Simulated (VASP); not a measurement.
Given:

```xyz
1
Lattice="-1.4451 1.4451 2.1492 1.4451 -1.4451 2.1492 1.4451 1.4451 -2.1492" Properties=species:S:1:pos:R:3 pbc="T T T"
In     0.0000     0.0000     0.0000
```

Computed with PBE GGA, VASP's PBE PAW potentials (set 64) (plane waves; VASP). Numerical set-up: 500 eV cut-off, 18×18×18 Γ-centred mesh, first-order Methfessel-Paxton smearing of 0.10 eV, potentials In_d.

### Question
The cell above is already compressed to about 45 GPa. Its ions, shape and volume are relaxed further at an external pressure of 45.0 GPa. Which structure does the run end with?

### Answer

```xyz
1
Lattice="-1.4420 1.4420 2.1606 1.4420 -1.4420 2.1606 1.4420 1.4420 -2.1606" Properties=species:S:1:pos:R:3 pbc="T T T"
In     1.4420    -1.4420     2.1606
```
Space group I4/mmm (139), at a tolerance of 0.03 Å.

The run took 4 ionic steps. As it started close to the target pressure, the small changes in energy and volume are leftovers of the relaxation and don't show the effect of compression.

```tsv
step	E(σ→0) (eV)	max force (eV/Å)	pressure (GPa)	volume (Å³)
1	-1.6876	0.000	44.97	17.95
2	-1.6852	0.000	45.14	17.94
3	-1.6830	0.000	45.26	17.94
4	-1.6928	0.000	44.89	17.97
```

The crystal is elemental In in the bct structure. This run relaxes it under an external pressure of 45 GPa. Symmetry was kept, so distortions that lower it aren't found.
